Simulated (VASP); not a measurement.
```
CELL_PARAMETERS angstrom
      3.48246     0.00000     0.00000
     -1.74123     3.01590     0.00000
      0.00000     0.00000     4.85370
ATOMIC_POSITIONS crystal
  Fe 0.00000 0.00000 0.00000
  Fe 0.00000 0.00000 0.50000
  C  0.33333 0.66667 0.25000
  C  0.66667 0.33333 0.75000
```
Starting moments (μB, in the order Fe Fe C C): 4.0 4.0 0.0 0.0. Only this ferromagnetic start was run. The final moments aren't listed, so rows may differ in electronic or magnetic state as well as in U, above all at U = 8 eV, where the pressure jumps.

The base run (VASP): PBE GGA, plane waves, VASP's PBE PAW potentials (set 64). Run with 520 eV cut-off, 7×7×4 Γ-centred mesh, Gaussian smearing of 0.050 eV, LMAXMIX = 4, potentials Fe C.

The base run took about 80 core-seconds. Costs are core time on shared hosts, one run each; read them as rough ratios.

Pressures at a finite cut-off, here 520 eV, hold a Pulay part, which wasn't tested here.

```csv
setting,cost over the base run,electronic steps,pressure (GPa)
"LDAU = .TRUE., LDAUJ = 0 0, LDAUL = 2 -1, LDAUTYPE = 2, LDAUU = 1.0 0",within a factor of 2,17,-31.86
"LDAU = .TRUE., LDAUJ = 0 0, LDAUL = 2 -1, LDAUTYPE = 2, LDAUU = 3.0 0",within a factor of 2,18,-27.22
base run,reference,17,-36.25
"LDAU = .TRUE., LDAUJ = 0 0, LDAUL = 2 -1, LDAUTYPE = 2, LDAUU = 4.0 0",within a factor of 2,18,-25.54
"LDAU = .TRUE., LDAUJ = 0 0, LDAUL = 2 -1, LDAUTYPE = 2, LDAUU = 6.0 0",within a factor of 2,23,-21.19
"LDAU = .TRUE., LDAUJ = 0 0, LDAUL = 2 -1, LDAUTYPE = 2, LDAUU = 2.0 0",within a factor of 2,17,-29.29
"LDAU = .TRUE., LDAUJ = 0 0, LDAUL = 2 -1, LDAUTYPE = 2, LDAUU = 5.0 0",within a factor of 2,27,-23.42
"LDAU = .TRUE., LDAUJ = 0 0, LDAUL = 2 -1, LDAUTYPE = 2, LDAUU = 5.0 0, LMAXMIX = 2",about 2 times,37,-23.51
"LDAU = .TRUE., LDAUJ = 0 0, LDAUL = 2 -1, LDAUTYPE = 2, LDAUU = 8.0 0",about 4 times,73,-12.68
```

Left out are runs that failed, have no time on record or changed the cell.

The structure was generated: FeC was put into the NiAs type (P6_3/mmc), which need not be its known phase. The cell was not relaxed at this level.
